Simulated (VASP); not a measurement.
Method: PBE0 hybrid, VASP's PBE PAW potentials (set 64) (plane waves; VASP 6.6.1).

The input files of a VASP run:

### INCAR
```
! general
SYSTEM  =SnS2
PREC    =Accurate
ENCUT   =300
LREAL   =.False.
LASPH   =.True.
ISYM    =3

! electronic loop
EDIFF   =1E-6   ! SCF stop (eV)
NELM    =100
ALGO    =Normal   ! blocked Davidson
LMAXMIX =4   ! l cut-off of mixed one-centre charges

! smearing
ISMEAR  =0
SIGMA   =0.01   ! width (eV)

! functional
GGA     =PE
LHFCALC =.True.
AEXX    =0.25
HFRCUT  =-1
PRECFOCK=Fast

! ions
ISIF    =2

! output
LWAVE   =.False.
LCHARG  =.False.
```

**KPOINTS**
```
K-points
0
Gamma
  4 4 2
0 0 0
```

**POSCAR**
```
SnS2
1
    3.6371990000     0.0000000000     0.0000000000
   -1.8186000000     3.1499070000     0.0000000000
    0.0000000000     0.0000000000     6.1659190000
Sn S
1 2
Direct
  0.0000000000   0.0000000000   0.0000000000
  0.3333330000   0.6666670000   0.2346500000
  0.6666670000   0.3333330000   0.7653500000
```

POTCAR, in this order: Sn_d S (PBE.64 set). Program: vasp_std.

Output

OUTCAR:
```
 ion  position               nearest neighbor table
   1  0.000  0.000  0.000-   2 2.55   3 2.55   3 2.55   2 2.55   3 2.55   2 2.55
   2  0.333  0.667  0.235-   1 2.55   1 2.55   1 2.55
   3  0.667  0.333  0.765-   1 2.55   1 2.55   1 2.55
  LATTYP: Found a hexagonal cell.
 ALAT       =     3.6371990000
 C/A-ratio  =     1.6952382864
 Subroutine PRICEL returns:
 Original cell was already a primitive cell.
 Subroutine GETGRP returns: Found 12 space group operations
The static configuration has the point symmetry D_3d.
The dynamic configuration has the point symmetry D_3d.
 Subroutine INISYM returns: Found 12 space group operations
 Subroutine IBZKPT returns following result:
 Found      8 irreducible k-points:

 Following reciprocal coordinates:
            Coordinates               Weight
  0.000000  0.000000  0.000000      1.000000
  0.250000  0.000000  0.000000      6.000000
  0.500000  0.000000  0.000000      3.000000
  0.250000  0.250000  0.000000      6.000000
  0.000000  0.000000  0.500000      1.000000
  0.250000  0.000000  0.500000      6.000000
  0.500000  0.000000  0.500000      3.000000
...
```

**OSZICAR**
```
       N       E                     dE             d eps       ncg     rms          rms(c)
DAV:   1    -0.122199240652E+04   -0.12220E+04   -0.10035E+04   272   0.133E+03
DAV:   2    -0.137909499857E+04   -0.15710E+03   -0.15420E+03   298   0.318E+02
DAV:   3    -0.139461196587E+04   -0.15517E+02   -0.15189E+02   364   0.107E+02
DAV:   4    -0.139498134803E+04   -0.36938E+00   -0.36906E+00   349   0.171E+01
DAV:   5    -0.183377993224E+02    0.13766E+04   -0.82646E+00   352   0.466E+01    0.954E+00
DAV:   6    -0.177067373326E+02    0.63106E+00   -0.16746E+00   394   0.118E+01    0.726E+00
DAV:   7    -0.176986515802E+02    0.80858E-02   -0.48102E-01   331   0.490E+00    0.491E+00
DAV:   8    -0.177028252306E+02   -0.41737E-02   -0.53379E-02   340   0.143E+00    0.325E+00
DAV:   9    -0.176972825053E+02    0.55427E-02   -0.85386E-03   365   0.779E-01    0.186E+00
DAV:  10    -0.176959321434E+02    0.13504E-02   -0.34972E-03   340   0.381E-01    0.102E+00
DAV:  11    -0.176956029696E+02    0.32917E-03   -0.47867E-04   364   0.140E-01    0.569E-01
DAV:  12    -0.176954826162E+02    0.12035E-03   -0.12905E-04   363   0.100E-01    0.317E-01
DAV:  13    -0.176954587068E+02    0.23909E-04   -0.61356E-05   380   0.636E-02    0.171E-01
DAV:  14    -0.176954586983E+02    0.84810E-08   -0.15686E-05   347   0.309E-02    0.926E-02
DAV:  15    -0.176954619291E+02   -0.32308E-05   -0.52169E-06   330   0.170E-02    0.500E-02
DAV:  16    -0.176954649105E+02   -0.29814E-05   -0.23851E-06   289   0.114E-02    0.273E-02
DAV:  17    -0.176954669474E+02   -0.20369E-05   -0.11202E-06   250   0.817E-03    0.144E-02
DAV:  18    -0.176954681593E+02   -0.12120E-05   -0.43906E-07   232   0.519E-03    0.803E-03
DAV:  19    -0.176954688420E+02   -0.68270E-06   -0.21002E-07   196   0.366E-03
   1 F= -.17695469E+02 E0= -.17695469E+02  d E =-.188570E-23
```

**OUTCAR**
```
------------------------ aborting loop because EDIFF is reached ----------------------------------------
  FORCE on cell =-STRESS in cart. coord.  units (eV):
  Direction    XX          YY          ZZ          XY          YZ          ZX
  --------------------------------------------------------------------------------------
  Total        0.6627550      0.6627552      0.1726955     -0.0000001      0.0000000      0.0000000
  in kB       15.0314548     15.0314574      3.9167785     -0.0000024      0.0000000      0.0000000
  external PRESSURE =      11.3265636 kB  Pullay stress =       0.0000000 kB
  volume of cell :       70.64
      direct lattice vectors                 reciprocal lattice vectors
     3.637199000  0.000000000  0.000000000     0.274936840  0.158734889  0.000000000
    -1.818600000  3.149907000  0.000000000     0.000000000  0.317469690  0.000000000
     0.000000000  0.000000000  6.165919000     0.000000000  0.000000000  0.162181826
  FREE ENERGIE OF THE ION-ELECTRON SYSTEM (eV)
  ---------------------------------------------------
  free  energy   TOTEN  =       -17.6954688420 eV

  energy  without entropy=      -17.6954688420  energy(sigma->0) =      -17.69546884

  exchange ACFDT corr.  =         0.00000000  see jH, gK, PRB 81, 115126
```
(Selected blocks of OUTCAR.)

At this cut-off the stress carries a Pulay error, which pulls relaxed volumes low.

The structure comes from a computed database's SnS2 entry; how it stands against other phases isn't given here. The cell was not relaxed at this level. The k-mesh is coarse (spacing up to 0.51 per Å, 2π included), so the numbers may not be converged in it. The run is one of a series of settings (AEXX = 0.25, HFRCUT = -1, ISYM = 3, LHFCALC = .TRUE., PRECFOCK = Fast, KPOINTS 4×4×2 Γ-centred mesh against the base run), some of them coarse on purpose.
